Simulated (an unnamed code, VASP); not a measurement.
# Al4Si5H4O18 in two plane-wave programs

Aim: how closely do two programs agree when they are given the same cell, functional and k mesh? Of the first pair: The structure shown is the start of the unnamed-code relaxation below; VASP solves that cell, so the two are compared at the walk's first step.

Program: the unnamed code. Level of theory: plane waves, with VASP 6.6.1 beside it; PBE with D3(BJ). Results are calculated unless marked as measured.

**1. Set-up**

The cell holds 31 atoms: 5 Si, 4 Al, 4 H and 18 O. Its edges and angles: a = 7.165 Å, b = 7.165 Å, c = 7.165 Å, α = 90.0°, β = 90.0°, γ = 90.0°.

**2. The unnamed code: relaxation, PBE with D3(BJ)**

The unnamed code runs on its PAW soft_1 files.

The two programs are compared at the cell with which this relaxation starts, whose forces are those of its first step.

Input file input.yaml:

```yaml
crystal:
  lattice:
    - [7.1652606591, 0.0, 0.0]
    - [0.0, 7.1652606591, 0.0]
    - [0.0, 0.0, 7.1652606591]
  atoms:
    - { symbol: Si, position: [0.806115, 0.853766, 0.753547] }
    - { symbol: Si, position: [0.138878, 0.554443, 0.718581] }
    - { symbol: Si, position: [0.35054, 0.750402, 0.4109] }
    - { symbol: Si, position: [0.088128, 0.172266, 0.123849] }
    - { symbol: Si, position: [0.672352, 0.490278, 0.240781] }
    - { symbol: Al, position: [0.570751, 0.489903, 0.639405] }
    - { symbol: Al, position: [0.705138, 0.197072, 0.944724] }
    - { symbol: Al, position: [0.102658, 0.557157, 0.141338] }
    - { symbol: Al, position: [0.895099, 0.227889, 0.506463] }
    - { symbol: H, position: [0.923232, 0.979966, 0.294217] }
    - { symbol: H, position: [0.5193, 0.226088, 0.20554] }
    - { symbol: H, position: [0.337571, 0.025138, 0.575272] }
    - { symbol: H, position: [0.316246, 0.934121, 0.009192] }
    - { symbol: O, position: [0.162002, 0.724661, 0.30255] }
    - { symbol: O, position: [0.956474, 0.11263, 0.29541] }
    - { symbol: O, position: [0.21253, 0.556026, 0.92604] }
    - { symbol: O, position: [0.386996, 0.951404, 0.47122] }
    - { symbol: O, position: [0.60649, 0.30829, 0.139608] }
    - { symbol: O, position: [0.65632, 0.697997, 0.706271] }
    - { symbol: O, position: [0.228333, 0.036084, 0.033301] }
    - { symbol: O, position: [0.518229, 0.652063, 0.285906] }
    - { symbol: O, position: [0.943187, 0.255877, 0.973579] }
    - { symbol: O, position: [0.051551, 0.376001, 0.622914] }
    - { symbol: O, position: [0.191289, 0.34649, 0.224002] }
    - { symbol: O, position: [0.856451, 0.581167, 0.159429] }
    - { symbol: O, position: [0.999167, 0.732139, 0.726819] }
    - { symbol: O, position: [0.332921, 0.59297, 0.588011] }
    - { symbol: O, position: [0.730795, 0.951709, 0.943998] }
    - { symbol: O, position: [0.578718, 0.30377, 0.773185] }
    - { symbol: O, position: [0.719586, 0.410842, 0.451281] }
    - { symbol: O, position: [0.831489, 0.029824, 0.623242] }
  symmetry: { detect: false }
kpoints:
  mp_grid: { grid: [2, 2, 2] }
scf:
  occupations: { method: fermi_dirac, width: 0.05 }
hamiltonian:
  xc: pbe
  dispersion: d3bj
  pseudopotentials: { kind: paw, paw: { folder: soft_1 } }
output:
  forces: true
  stress: true
relax:
  f_tol: 0.04
  max_steps: 160
  escape_saddle: false
  cell: { stress_tol: 0.4, fix: [] }
```

Command:

```console
$ dft run input.yaml --threads 4 --pin off --max-ram 14336MiB --backend cpu --events-out ev --progress --plain --runs-dir out
```

Numbers of over 12 decimals in the logs are rounded to 6 here.

The log of the run:

```text
Engine: dft, aarch64-unknown-linux-gnu
Pseudopotentials: kind: paw
Pseudopotential: Si, paw, valence charge 4, recommended cutoff 420 eV (normal), soft_1/Si.paw
Pseudopotential: Al, paw, valence charge 3, recommended cutoff 420 eV (normal), soft_1/Al.paw
Pseudopotential: H, paw, valence charge 1, recommended cutoff 420 eV (normal), soft_1/H.paw
Pseudopotential: O, paw, valence charge 6, recommended cutoff 420 eV (normal), soft_1/O.paw
Functional definition: PBE
  parameter kappa = 0.804
  parameter beta = 0.066725
  exchange = pbe_x(kappa = kappa, mu = beta*pi^2/3)
  correlation = pbe_c(beta = beta)
Crystal: 31 atoms, lattice volume = 367.871 Å³
Basis set: ecut = 420 eV, 7123 PW (Γ), exchange–correlation on 96×96×96 points (8 copies of the dense FFT grid, shifted against one another)
Bands: 103, of which v1, the nominal top of the filled ones, is band 72 counted from 1 (71 counted from 0)
Symmetry: 1 space group operations
k-points: 8
Non-local potential: Si, projectors of the file, l = 0: 2, l = 1: 2, l = 2: 1
Non-local potential: Al, projectors of the file, l = 0: 2, l = 1: 2, l = 2: 1
Non-local potential: H, projectors of the file, l = 0: 2, l = 1: 1
Non-local potential: O, projectors of the file, l = 0: 2, l = 1: 2, l = 2: 1
PAW form: soft (Blöchl's): semilocal exchange-correlation on the pseudo side does not see the compensation charge
PAW one-centre angular grid: Si, 110 points (default); XC on 64 Gauss nodes
PAW one-centre angular grid: Al, 110 points (default); XC on 64 Gauss nodes
PAW one-centre angular grid: H, 110 points (default); XC on 64 Gauss nodes
PAW one-centre angular grid: O, 110 points (default); XC on 64 Gauss nodes
Initial density: superposition of atomic densities (chi_scale 0.1, normalization cell, long waves kept (reshape's long-wave potential 0.06 eV rms))
Initial wavefunctions: pseudopotential atomic-orbital guess
Functional: x = pbe(κ = 0.804, μ = 0.219515), c = pbe(β = 0.066725)
SCF iter   1: F=—  HF=-15655.476066 eV  |F-HF|=—  |Δ(HF+E_count)|=         —  Δρ=1.37e-1  dr2=6.70e1  ethr=3.10e-3  ⟨swp⟩=6.0  Hψ=3727  notcnv=0  defer=54
preconditioner: auto → Resta (q_TF=auto, 2.333 Å⁻¹)  ε∞=2.7  [insulator: Δε(μ)=6.295 eV  Ē_g=17.875 eV  σ=0.050 eV  W_gap=1.00  n_scr=80 (ndim 8)  ℏωp=23.2 eV  f_vac=0.037  D(μ)=0.00/eV (n_scr^D=0)  ε∞_Penn≈2.7]
SCF iter   2: F=—  HF=-15636.746810 eV  |F-HF|=—  |Δ(HF+E_count)|=    1.87e1  Δρ=4.73e-2  dr2=4.52e0  ethr=3.10e-3  ⟨swp⟩=3.5  Hψ=1920  notcnv=0  defer=213
SCF iter   3: F=—  HF=-15636.013103 eV  |F-HF|=—  |Δ(HF+E_count)|=   7.34e-1  Δρ=2.32e-2  dr2=1.48e0  ethr=3.10e-3  ⟨swp⟩=2.0  Hψ=987  notcnv=0  defer=213
SCF iter   4: F=—  HF=-15635.899206 eV  |F-HF|=—  |Δ(HF+E_count)|=   1.14e-1  Δρ=6.60e-3  dr2=1.20e-1  ethr=1.02e-3  ⟨swp⟩=4.0  Hψ=1142  notcnv=0  defer=213
SCF iter   5: F=—  HF=-15635.883609 eV  |F-HF|=—  |Δ(HF+E_count)|=   1.56e-2  Δρ=1.97e-3  dr2=1.19e-2  ethr=8.33e-5  ⟨swp⟩=2.6  Hψ=1570  notcnv=0  defer=211
SCF iter   6: F=—  HF=-15635.893444 eV  |F-HF|=—  |Δ(HF+E_count)|=   9.83e-3  Δρ=9.48e-4  dr2=2.56e-3  ethr=8.28e-6  ⟨swp⟩=2.0  Hψ=1094  notcnv=0  defer=211
SCF iter   7: F=—  HF=-15635.893668 eV  |F-HF|=—  |Δ(HF+E_count)|=   2.25e-4  Δρ=3.07e-4  dr2=3.16e-4  ethr=1.78e-6  ⟨swp⟩=2.0  Hψ=1185  notcnv=0  defer=211
SCF iter   8: F=—  HF=-15635.893810 eV  |F-HF|=—  |Δ(HF+E_count)|=   1.42e-4  Δρ=9.61e-5  dr2=2.65e-5  ethr=2.19e-7  ⟨swp⟩=2.0  Hψ=1127  notcnv=0  defer=211
SCF iter   9: F=—  HF=-15635.894000 eV  |F-HF|=—  |Δ(HF+E_count)|=   1.89e-4  Δρ=5.37e-5  dr2=7.66e-6  ethr=1.84e-8  ⟨swp⟩=2.0  Hψ=1215  notcnv=0  defer=211
SCF iter  10: F=—  HF=-15635.894001 eV  |F-HF|=—  |Δ(HF+E_count)|=   8.56e-7  Δρ=1.50e-5  dr2=6.42e-7  ethr=5.32e-9  ⟨swp⟩=2.0  Hψ=1157  notcnv=0  defer=211
SCF iter  11: F=-15635.894002 eV  HF=-15635.894001 eV  |F-HF|=6.68e-8  |Δ(HF+E_count)|=   7.23e-7  Δρ=4.13e-6  dr2=6.24e-8  ethr=6.94e-11  ⟨swp⟩=5.0  Hψ=2967  notcnv=0
SCF 1 converged in 11 iterations: F = -15635.894002 eV  dr2 = 6.24e-8
  greatest PAW one-centre occupation: 0.868 electrons in one spin orbital (limit 2), on the O atom at site 17 (counted from 0), in its partial waves of l = 0
relax step   1: F+E_penalty+E_count = -15635.89400153 eV  Δ(F+E_penalty+E_count) = +0.000e0 eV  max|allowed force component| = 5.543e0 eV/Å  Δτ_max = 0.0000 Å  P = +7.529 GPa  Ω = 367.871 Å³  (11 SCF iters, dr2 threshold 1.00e-7 eV, accepted)
[...]
relax step  35: F+E_penalty+E_count = -15640.54702751 eV  Δ(F+E_penalty+E_count) = -2.465e-3 eV  max|allowed force component| = 2.543e-2 eV/Å  Δτ_max = 0.0145 Å  P = -0.015 GPa  Ω = 365.778 Å³  energy of the carried Pulay correction = -7.905e-3 eV  (5 SCF iters, dr2 threshold 2.18e-6 eV, accepted)
[...]
relax step  36: F+E_penalty+E_count = -15640.55544966 eV  Δ(F+E_penalty+E_count) = -8.422e-3 eV  max|allowed force component| = 2.526e-2 eV/Å  Δτ_max = 0.0000 Å  P = +0.032 GPa  Ω = 365.778 Å³  stress off target by 1.04e-1 GPa  SCF on the basis re-selected at this cell (its energy is not comparable with the rows above)  (4 SCF iters)
basis re-selected at this cell: Δ(F+E_penalty+E_count) = -8.422e-3 eV, ΔP = +0.047 GPa vs the last step (what re-selecting the basis moved, of the pressure what is left beyond the Pulay correction that the steps carried, after the strain that the cell walked since its last selection, with what the two solves' SCF thresholds leave and, on support functions, any second-order correction that the steps lacked; it is no m [...]
SCF converged after 4 iterations
Free energy (F): -15640.555450 eV
Harris-Foulkes:  -15640.555450 eV  (|F-HF|=1.76e-8)
Internal energy: -15640.555450 eV  (E = F + TS)
E sigma→0 (E₀):  -15640.555450 eV
Fermi energy:    4.746677 eV
--- Per-component energies (eV) ---
  E_band       = -643.186064
  E_kinetic    = 3460.333421
  E_local      = -9322.733495  (includes V_loc(G=0)·N_el)
  E_nonlocal   = 1094.092337
  E_hartree    = 3505.887773
  E_xc         = -1769.833403
  E_vxc        = -2062.295302  (∫ρ·V_xc dr)
  E_paw        = -7382.314933  (= ΣΔE_a)
  E_vpaw       = -824.370294  (= ΣTr[D̂ρ^β])
  E_aug_tail   = 0.011009  (compensation charges beyond the density's cutoff)
  E_ewald      = -5222.109705
  E_disp       = -3.888454  (pairwise vdW)
  E_smearing   = -0.000000  (= −TS)
  E_closure    = -0.000000  (closes the sum)
  Σ components = -15640.555450   (vs F -15640.555450, Δ=0.00e0)
--- Forces (eV/Å), atoms counted from 1 ---
  atom   1  Si     0.00414124     0.02286784     0.02526123
  atom   2  Si     0.00858250     0.01096959     0.02521413
  atom   3  Si    -0.01234132    -0.00076836    -0.01634996
  atom   4  Si     0.01439707     0.00522799    -0.00276463
  atom   5  Si     0.00992739     0.00970241    -0.00247271
  atom   6  Al    -0.00477604    -0.00549038     0.02087001
  atom   7  Al    -0.00959329    -0.02254556    -0.01986639
  atom   8  Al     0.00709689    -0.00963236    -0.00859838
  atom   9  Al    -0.00870101    -0.01355628     0.02033396
  atom  10  H      0.00292775     0.00279533    -0.00136545
  atom  11  H     -0.00279605    -0.00369238    -0.00083138
  atom  12  H     -0.00004312     0.00079666     0.00415699
  atom  13  H      0.00370376    -0.00227191    -0.00697339
  atom  14  O      0.00058801     0.00187646     0.00833483
  atom  15  O     -0.00239205     0.00984389     0.00293232
  atom  16  O     -0.00948297    -0.00432548     0.00166472
  atom  17  O     -0.00094005    -0.00433962     0.00089941
  atom  18  O      0.00609417     0.00914368     0.00455453
  atom  19  O     -0.00621407    -0.00376950    -0.00931875
  atom  20  O     -0.00462309     0.00190276    -0.00151465
  atom  21  O      0.00094170     0.00026310     0.00096564
  atom  22  O      0.00174858    -0.00035455    -0.00374722
  atom  23  O     -0.00026697    -0.00516488    -0.00563800
  atom  24  O      0.00792440    -0.00068771     0.00759936
  atom  25  O     -0.02506842    -0.00876803     0.01053053
  atom  26  O      0.00824482    -0.00832635    -0.00381778
  atom  27  O      0.00356464     0.00388908    -0.01610729
  atom  28  O      0.00049005     0.00303522     0.00090104
  atom  29  O      0.00609502     0.00527086    -0.01457417
  atom  30  O     -0.00179643     0.00591174    -0.00678590
  atom  31  O      0.00255944     0.00019974    -0.01345766
  max |Σ_I F_I| component: 3.50e-5 eV/Å
--- Stress (GPa, compression-positive) ---
        0.029439      -0.000412       0.044321
       -0.000409      -0.009267      -0.019389
        0.044316      -0.019389       0.074417
  P = ⅓ Tr σ = 0.0315 GPa (0.315 kbar)
--- Relaxed structure (34 steps of the walk, 27 accepted, 2 SCFs on fresh bases) ---
  F+E_penalty+E_count = -15640.55544966 eV   max|allowed force component| = 2.526e-2 eV/Å   (the final SCF, on the basis selected at the relaxed cell)
  cell:  # Å, volume = 365.7784 Å³
    - [6.847604, 0.522097, 0.594612]
    - [0.522097, 7.274164, -0.243924]
    - [0.594612, -0.243924, 7.446991]
  atoms:
    - { symbol: Si, position: [0.746505, 0.871484, 0.742117] }
    - { symbol: Si, position: [0.114310, 0.536833, 0.698770] }
    - { symbol: Si, position: [0.308350, 0.745856, 0.396507] }
    - { symbol: Si, position: [0.139535, 0.141374, 0.117575] }
    - { symbol: Si, position: [0.686238, 0.501673, 0.261368] }
    - { symbol: Al, position: [0.521969, 0.531619, 0.692737] }
    - { symbol: Al, position: [0.747549, 0.211588, 0.952421] }
    - { symbol: Al, position: [0.132069, 0.544882, 0.104749] }
    - { symbol: Al, position: [0.856897, 0.245767, 0.558479] }
    - { symbol: H, position: [0.966384, 0.994334, 0.336795] }
    - { symbol: H, position: [0.435349, 0.319909, 0.172524] }
    - { symbol: H, position: [0.348977, -0.053220, 0.608185] }
    - { symbol: H, position: [0.449118, 0.968991, 0.026811] }
    - { symbol: O, position: [0.138550, 0.712606, 0.280297] }
    - { symbol: O, position: [0.983403, 0.123570, 0.315414] }
    - { symbol: O, position: [0.250674, 0.530855, 0.866269] }
    - { symbol: O, position: [0.271219, 0.947767, 0.509831] }
    - { symbol: O, position: [0.596306, 0.328888, 0.159514] }
    - { symbol: O, position: [0.567749, 0.759157, 0.707994] }
    - { symbol: O, position: [0.306565, -0.041237, 0.075537] }
    - { symbol: O, position: [0.530875, 0.692663, 0.277357] }
    - { symbol: O, position: [1.000556, 0.171396, 0.965879] }
    - { symbol: O, position: [0.054984, 0.349858, 0.621189] }
    - { symbol: O, position: [0.244142, 0.325223, 0.162771] }
    - { symbol: O, position: [0.881465, 0.528169, 0.126201] }
    - { symbol: O, position: [0.946356, 0.717338, 0.744310] }
    - { symbol: O, position: [0.312435, 0.579308, 0.548692] }
    - { symbol: O, position: [0.673580, 0.991405, 0.940259] }
    - { symbol: O, position: [0.670760, 0.348688, 0.779857] }
    - { symbol: O, position: [0.701841, 0.434379, 0.465705] }
    - { symbol: O, position: [0.803824, 0.017308, 0.594460] }
```

The job ended after 2.9 min (4 threads of Arm Neoverse V1, shared host; peak memory 1.1 GiB).

**3. VASP: single point, PBE with D3(BJ), start cell, pair 1**

The same cell, functional, mesh and smearing now go to VASP, with its own data sets.

Lines of VASP's logs that name or quote its potential files are left out.

Input file INCAR:

```
SYSTEM = Al4Si5H4O18
PREC = Accurate
ENCUT = 520
EDIFF = 1E-06
NELM = 120
ISMEAR = -1
SIGMA = 0.05
LREAL = Auto
ALGO = Normal
GGA = PE
IVDW = 12
NBANDS = 96
LORBIT = 11
LWAVE = .FALSE.
LCHARG = .FALSE.
ISIF = 2
LASPH = .TRUE.
GGA_COMPAT = .FALSE.
EFERMI = MIDGAP
KPAR = 4
```

Input file POSCAR:

```
Al4Si5H4O18
1.0
    7.1652610000      0.0000000000      0.0000000000
    0.0000000000      7.1652610000      0.0000000000
    0.0000000000      0.0000000000      7.1652610000
Si Al H O
5 4 4 18
Direct
    0.8061149482      0.8537659689      0.7535470097
    0.1388779836      0.5544430273      0.7185809421
    0.3505399175      0.7504019742      0.4109000356
    0.0881279831      0.1722660207      0.1238489428
    0.6723519213      0.4902780234      0.2407810406
    0.5707510166      0.4899030196      0.6394049010
    0.7051380264      0.1970719559      0.9447239954
    0.1026579492      0.5571569549      0.1413380476
    0.8950990062      0.2278889771      0.5064629188
    0.9232319660      0.9799659775      0.2942169169
    0.5192999948      0.2260879262      0.2055400355
    0.3375709552      0.0251379538      0.5752719964
    0.3162459818      0.9341208925      0.0091919890
    0.1620020541      0.7246609719      0.3025500397
    0.9564740210      0.1126299517      0.2954100346
    0.2125300111      0.5560259424      0.9260399586
    0.3869959517      0.9514040033      0.4712199597
    0.6064899799      0.3082899562      0.1396080338
    0.6563199861      0.6979969048      0.7062709928
    0.2283329246      0.0360839612      0.0333009502
    0.5182289940      0.6520629186      0.2859059844
    0.9431869963      0.2558769318      0.9735789108
    0.0515509484      0.3760009580      0.6229139455
    0.1912890542      0.3464899604      0.2240020287
    0.8564510072      0.5811669666      0.1594289447
    0.9991669529      0.7321389968      0.7268190231
    0.3329210199      0.5929700258      0.5880109601
    0.7307950122      0.9517089468      0.9439979925
    0.5787179281      0.3037699534      0.7731849545
    0.7195859299      0.4108419777      0.4512809792
    0.8314889018      0.0298240357      0.6232419168
```

Input file KPOINTS:

```
Automatic mesh
0
Gamma
2 2 2
0 0 0
```

The projector-augmented-wave data sets are Si, Al, H and O (PBE family, release 64).

Command:

```console
$ mpirun -np 4 vasp_std
```

The log of the run:

```text
[banner, memory and clock lines left out]
running    4 mpi-ranks, on    1 nodes
[...]
LDA part: xc-table for (Slater+PW92), standard interpolation
 POSCAR, INCAR and KPOINTS ok, starting setup
[...]
entering main loop
       N       E                     dE             d eps       ncg     rms          rms(c)
DAV:   1     0.899299017968E+03    0.89930E+03   -0.74205E+04  1544   0.138E+03
DAV:   2    -0.175036983902E+03   -0.10743E+04   -0.10439E+04  1920   0.323E+02
DAV:   3    -0.248263027965E+03   -0.73226E+02   -0.72831E+02  1848   0.894E+01
DAV:   4    -0.249294929516E+03   -0.10319E+01   -0.10291E+01  1872   0.115E+01
[...]
DAV:  15    -0.215314328755E+03   -0.62703E-05   -0.42185E-05  1752   0.278E-02    0.113E-02
DAV:  16    -0.215314332180E+03   -0.34250E-05   -0.58929E-06  1736   0.118E-02    0.562E-03
DAV:  17    -0.215314332101E+03    0.79446E-07   -0.37702E-06  1704   0.932E-03
   1 F= -.21918854E+03 E0= -.21918854E+03  d E =-.431903E-15
```

OUTCAR, selected parts (step 3):

```text
 Edisp (eV)   -3.87421

  Total       7.48585    17.91175    26.78214     8.77965    -3.22631     1.41138
  in kB      32.60287    78.01043   116.64330    38.23771   -14.05145     6.14691
  external pressure =       75.75 kB  Pullay stress =        0.00 kB

 POSITION                                       TOTAL-FORCE (eV/Angst)
 -----------------------------------------------------------------------------------
      5.77602      6.11746      5.39936         0.097302     -1.055602      0.557180
      0.99510      3.97273      5.14882        -0.967589      0.507816      0.363537
      2.51171      5.37683      2.94421        -0.279958     -4.196434     -0.932275
      0.63146      1.23433      0.88741         1.019428      3.619683     -2.512850
      4.81758      3.51297      1.72526         2.189169      5.544318      2.325913
      4.08958      3.51028      4.58150        -0.234638      1.194673      0.376883
      5.05250      1.41207      6.76919         2.020589     -1.377136     -2.867812
      0.73557      3.99217      1.01272        -0.637890     -0.295444     -0.486629
      6.41362      1.63288      3.62894         0.222788      1.414391      2.453625
      6.61520      7.02171      2.10814        -0.236550     -0.447270      0.355248
      3.72092      1.61998      1.47275        -0.685705      0.266839      0.155033
      2.41878      0.18012      4.12197         0.362091     -0.386418     -0.383173
      2.26598      6.69322      0.06586        -0.865865      0.474431      0.353857
      1.16079      5.19239      2.16785        -0.748072      1.052922     -0.491885
[...]
-----------------------------------------------------------------------------------
    total drift:                               -0.002328     -0.003194     -0.002110

  FREE ENERGIE OF THE ION-ELECTRON SYSTEM (eV)
  ---------------------------------------------------
  free  energy   TOTEN  =      -219.1885379778 eV

  energy  without entropy=     -219.1885379778  energy(sigma->0) =     -219.18853798

[... 3 further parts left out ...]
[key lines of the parts left out:]
E-fermi :   3.6428
```

The run ends at a pressure of 7.58 GPa, with forces up to 6.4 eV/Å.

**4. Differences**

Known differences besides the potentials themselves: the cutoff is 420 eV in the unnamed code and 520 eV in VASP (PREC = Accurate, projectors in real space). Total energies have different zeros and are not compared.

Forces on 9 of the 31 atoms, those with the largest forces and the largest differences (eV/Å; atoms numbered as in POSCAR):

```csv
atom,"unnamed code x, y, z","VASP x, y, z"
Si3,"-0.352, -4.219, -0.925","-0.280, -4.196, -0.932"
Si4,"0.978, 3.676, -2.501","1.019, 3.620, -2.513"
Si5,"2.228, 5.543, 2.365","2.189, 5.544, 2.326"
Al7,"2.043, -1.405, -2.886","2.021, -1.377, -2.868"
O14,"-0.689, 1.070, -0.446","-0.748, 1.053, -0.492"
O15,"-1.437, -2.600, 1.561","-1.422, -2.558, 1.578"
O17,"0.834, 4.057, 1.311","0.823, 4.032, 1.320"
O18,"-2.377, -3.221, -0.419","-2.333, -3.212, -0.431"
O25,"-0.492, -0.295, -0.556","-0.411, -0.280, -0.588"
```

The forces differ by 29 meV/Å r.m.s., which is 2.1 % of the r.m.s. force of 1.427 eV/Å (both taken over all components).

**5. The unnamed code: relaxation, PBE with D3(BJ)**

This run makes the geometry at which the two programs are then compared. The cell compared in this pair holds 365.78 Å³, against 367.87 Å³ for the pair before.

The structure compared here is the end of the unnamed-code relaxation.

This is the run of step 2 again, met here at its other cell.

(Part 1 of 2 ends here.)

[Lines on the potential files, build, host, timing and source positions are cut from VASP's logs without a mark.]

[Logs are printed without paths, hosts, clocks, repeated set-up lines and the standing remarks that a program may print on its own settings, such as how far it seeks lower states.]

[Hosts, paths, dates, database ids (printed as entryN), source tags and the programs' standing remarks are cut or masked in the printed files.]

[VASP runs that did not converge can be left out without a line of their own.]
